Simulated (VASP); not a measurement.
A convergence study with VASP on SiC (wurtzite): one setting is varied, all else stays as given below, so the limit is that of these other settings.

```
CSi
1.0
    1.54000    -2.66736     0.00000
    1.54000     2.66736     0.00000
    0.00000     0.00000     5.05000
Si C
2 2
Cartesian
  1.54000  -0.88912   2.52500
  1.54000   0.88912   0.00000
  1.54000  -0.88912   4.41875
  1.54000   0.88912   1.89375
```

The numbers are results of PBEsol GGA, VASP's PBE PAW potentials (set 64) (plane waves; VASP 6.6.1), not measurements. The tightest run used: 700 eV cut-off, 16×16×9 Γ-centred mesh, Gaussian smearing of 0.010 eV, potentials Si C.

| setting | mean ε∞ | irreducible k-points |
|---|---|---|
| 4×4×2 mesh | 8.31 | 8 |
| 6×6×3 mesh | 7.61 | 14 |
| 8×8×4 mesh | 7.21 | 30 |

Q: These are the cheaper rows. Estimate the results at 16×16×9 mesh, and how far the last row shown lies from them.

A: 
```tsv
quantity	tightest run	last row shown is off by
mean ε∞	7.16	0.05
```

The compound is SiC in the wurtzite structure, the rare 2H polytype. The cell was not relaxed at this level.
